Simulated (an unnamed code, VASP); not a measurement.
# One calculation of Ca3Zr, two programs

File INCAR:

```
SYSTEM = Ca3Zr
  PREC = Accurate
  ENCUT = 600
  EDIFF = 1E-6
  ISMEAR = 0
  SIGMA = 0.1
  LREAL = .FALSE.
  LASPH = .TRUE.
  NELM = 100
  ALGO = Normal
  ISIF = 3
  LWAVE = .FALSE.
  LCHARG = .FALSE.
  GGA = PE
  IBRION = 2
  NSW = 90
  EDIFFG = -0.04
```

Contents of KPOINTS:

```
regular mesh
0
G
  4 4 4
  0 0 0
```

Contents of POSCAR:

```
Ca3Zr
1.0
    4.6198712546      0.0000000000      0.0000000000
    0.0000000000      4.6198712546      0.0000000000
    0.0000000000      0.0000000000      4.6198712546
Ca Zr
3 1
Direct
    0.0000000000      0.5000000000      0.5000000000
    0.5000000000      0.0000000000      0.5000000000
    0.5000000000      0.5000000000      0.0000000000
    0.0000000000      0.0000000000      0.0000000000
```

Input for the unnamed code:

```yaml
crystal:
  lattice:
    - [4.6198712546, 0.0, 0.0]
    - [0.0, 4.6198712546, 0.0]
    - [0.0, 0.0, 4.6198712546]
  atoms:
    - { symbol: Ca, position: [0.0, 0.5, 0.5] }
    - { symbol: Ca, position: [0.5, 0.0, 0.5] }
    - { symbol: Ca, position: [0.5, 0.5, 0.0] }
    - { symbol: Zr, position: [0.0, 0.0, 0.0] }
basis:
  ecutwfc: 420
kpoints:
  mp_grid: { grid: [4, 4, 4] }
hamiltonian:
  xc: pbe
scf:
  occupations: { method: gaussian, width: 0.1 }
  lower_state_search: "off"
output:
  forces: true
  stress: true
  eigenvalues: true
relax:
  adjacent_minimum: "off"
  f_tol: 0.04
  max_steps: 70
  cell: { stress_tol: 0.4 }
```

Alike in both runs: task relaxation of cell and atoms; functional PBE; k mesh 4 × 4 × 4; occupations gaussian, width 0.1 eV; no spin polarisation.

|  | VASP | unnamed code |
| --- | --- | --- |
| version | VASP 6.6.1 | unnamed code |
| potentials or method | VASP PAW PBE potentials, release 64 (Ca_sv, Zr_sv) | scalar-relativistic, plane waves, PAW |
| plane-wave cutoff (eV) | 600 | 420 |
| valence electrons in the cell | 42 | 42 |

|  | VASP | unnamed code | unnamed code less VASP |
| --- | --- | --- | --- |
| gap on the k mesh at the Fermi level, each at its own relaxed structure (eV) | none | none | - |
| relaxed volume (Å³/atom) | 34.35 | 33.75 | -0.598 |
| relaxed cell length with the largest relative difference (Å) | 5.160 | 5.130 | -0.0301 |
| energy change over the relaxation (meV/atom) | -347 | -344 | +2.9 |

A gap of «none» marks a metal or a gap that the smearing closes.

Caveats: the volume moved by over 15 % (VASP).

Time and hardware:

|  | unnamed code | VASP |
| --- | --- | --- |
| wall time | 4.8 s | not given |
| run on | 1 thread | 1 core |
| processor | Intel Xeon 6975P-C (Granite Rapids) | Intel Xeon Platinum 8375C (Ice Lake) |
| launch command | `dft run input.yaml --threads 1 --pin off --max-ram 2560MiB --backend cpu --events-out ev --progress --plain --runs-dir out` | `mpirun -np 1 vasp_std > vasp.out` |

Each run was timed once on a shared host, so it is rough. The unnamed code's time covers its whole relaxation, of 5 steps. The unnamed code was a development build.
